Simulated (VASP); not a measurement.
Method: PBE GGA, VASP's PBE PAW potentials (set 64) (plane waves; VASP).

VASP input:

**POSCAR**
```
Mg2Ge
1.0
  0.0000000000   3.2044192910   3.2044192910
  3.2044192910   0.0000000000   3.2044192910
  3.2044192910   3.2044192910   0.0000000000
Mg Ge
2 1
Cart
  1.6022096455   1.6022096455   1.6022096455
  4.8066289365   4.8066289365   4.8066289365
  0.0000000000   3.2044192910   3.2044192910
```

### INCAR
```
! general
SYSTEM  = Mg2Ge
PREC    = Accurate
ENCUT   = 480
LREAL   = .FALSE.
LASPH   = .TRUE.

! electronic loop
EDIFF   = 1E-7
NELM    = 100
ALGO    = Normal
LMAXMIX = 4

! smearing
ISMEAR  = 0
SIGMA   = 0.05

! functional
GGA     = PE

! ions
ISIF    = 2

! output
LWAVE   = .FALSE.
LCHARG  = .FALSE.
```

### KPOINTS
```
Automatic
0
Gamma
  8 8 8
```

POTCAR, in this order: Mg Ge_d (PBE.64 set). Program: vasp_std.

Output of the run:

File OSZICAR:
```
       N       E                     dE             d eps       ncg     rms          rms(c)
DAV:   1     0.777294244190E+02    0.77729E+02   -0.89441E+03   779   0.218E+03
DAV:   2     0.840068690943E+00   -0.76889E+02   -0.74737E+02   769   0.400E+02
DAV:   3    -0.856049985805E+01   -0.94006E+01   -0.93082E+01   954   0.974E+01
DAV:   4    -0.883025871068E+01   -0.26976E+00   -0.26966E+00   884   0.175E+01
DAV:   5    -0.883639555748E+01   -0.61368E-02   -0.61367E-02   979   0.283E+00    0.323E+00
DAV:   6    -0.843719064698E+01    0.39920E+00   -0.57597E-01   919   0.425E+00    0.169E+00
DAV:   7    -0.835661828847E+01    0.80572E-01   -0.28362E-01   919   0.374E+00    0.539E-01
DAV:   8    -0.835740789099E+01   -0.78960E-03   -0.17336E-02   919   0.230E+00    0.124E-01
DAV:   9    -0.835731042014E+01    0.97471E-04   -0.13486E-03   934   0.709E-01    0.266E-02
DAV:  10    -0.835733078937E+01   -0.20369E-04   -0.84509E-05   839   0.784E-02    0.113E-02
DAV:  11    -0.835733695211E+01   -0.61627E-05   -0.14110E-05   839   0.432E-02    0.327E-03
DAV:  12    -0.835733710530E+01   -0.15319E-06   -0.19111E-06   984   0.159E-02    0.111E-03
DAV:  13    -0.835733691919E+01    0.18612E-06   -0.15095E-07   753   0.326E-03    0.438E-04
DAV:  14    -0.835733686017E+01    0.59013E-07   -0.14335E-08   467   0.130E-03
   1 F= -.83573369E+01 E0= -.83573225E+01  d E =-.286914E-04
```

### OUTCAR
```
------------------------ aborting loop because EDIFF is reached ----------------------------------------
  FORCE on cell =-STRESS in cart. coord.  units (eV):
  Direction    XX          YY          ZZ          XY          YZ          ZX
  --------------------------------------------------------------------------------------
  Total        0.0371319      0.0371319      0.0371319      0.0000000      0.0000000      0.0000000
  in kB        0.9040232      0.9040232      0.9040232      0.0000000      0.0000000      0.0000000
  external PRESSURE =       0.9040232 kB  Pullay stress =       0.0000000 kB
  volume of cell :       65.81
      direct lattice vectors                 reciprocal lattice vectors
     0.000000000  3.204419291  3.204419291    -0.156034512  0.156034512  0.156034512
     3.204419291  0.000000000  3.204419291     0.156034512 -0.156034512  0.156034512
     3.204419291  3.204419291  0.000000000     0.156034512  0.156034512 -0.156034512
  FREE ENERGIE OF THE ION-ELECTRON SYSTEM (eV)
  ---------------------------------------------------
  free  energy   TOTEN  =        -8.3573368602 eV

  energy  without entropy=       -8.3573081688  energy(sigma->0) =       -8.35732251
```
(Selected blocks of OUTCAR.)

The compound is Mg2Ge in the antifluorite structure. It was relaxed first.
